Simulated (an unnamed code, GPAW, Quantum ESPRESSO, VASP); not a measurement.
NbAs (I4_1md, 4 atoms in the cell) computed with different codes at matched settings

Self-consistent single point, at a second geometry (lattice scaled by 0.98). First geometry:

```
NbAs
1.0
   -1.73327     1.73327     5.90503
    1.73327    -1.73327     5.90503
    1.73327     1.73327    -5.90503
Nb As
2 2
Direct
  0.74972   0.74972   0.00000
  0.49972   0.99972   0.50000
  0.16728   0.16728   0.00000
  0.91728   0.41728   0.50000
```

Shared settings, as the unnamed code writes them: kpoints.mp_grid.grid = 8 8 8; scf.occupations.method = fermi_dirac; scf.occupations.width = 0.05 eV. Potentials and cutoffs stand in the table.

```csv
code,model,ΔF from the first geometry (meV/atom),pressure (GPa),largest force (eV/Å),cutoff
VASP,"PBE, VASP's PBE PAW potentials (set 64)",37.1,10.98,0.070,300 eV
Quantum ESPRESSO,"PBE, GBRV 1.5 ultrasoft (PBE) pseudopotentials",39.0,11.95,0.066,40 Ry
unnamed code,"PBE, default PAW files",35.0,11.31,0.068,420 eV
GPAW,"PBE, GPAW PAW datasets PBE (gpaw-data 1.0.1)",33.2,11.00,0.067,550 eV
```

For VASP (by 0.7 GPa) the energy change implies a higher mean pressure, against the two pressures, than for the other programs: a sign of finite-basis (Pulay) stress.

On the unnamed code's run: spin polarisation is off.

The spread over the programs that give each value: ΔF from the first geometry within 5.8 meV/atom; pressure within 0.97 GPa; largest force within 0.004 eV/Å.

The unnamed code's pressure is given at a fixed set of plane waves, as the other plane-wave codes print theirs; with its correction for the finite basis it is 11.34 GPa.

VASP's run is marked for a possible Pulay error in its stress at this cutoff; no cutoff test was made.

The starting cell comes from a database of computed structures (which also holds hypothetical and non-ambient phases and stackings), without a prior relaxation at this level. For this run, on top of that: lattice scaled by 0.98.

Left out of this page: Elk and FLEUR (not drawn, or without a comparable value); SIESTA (unsound by tests on forces, stress, charge or solver warnings).

Keys are those of the unnamed code.
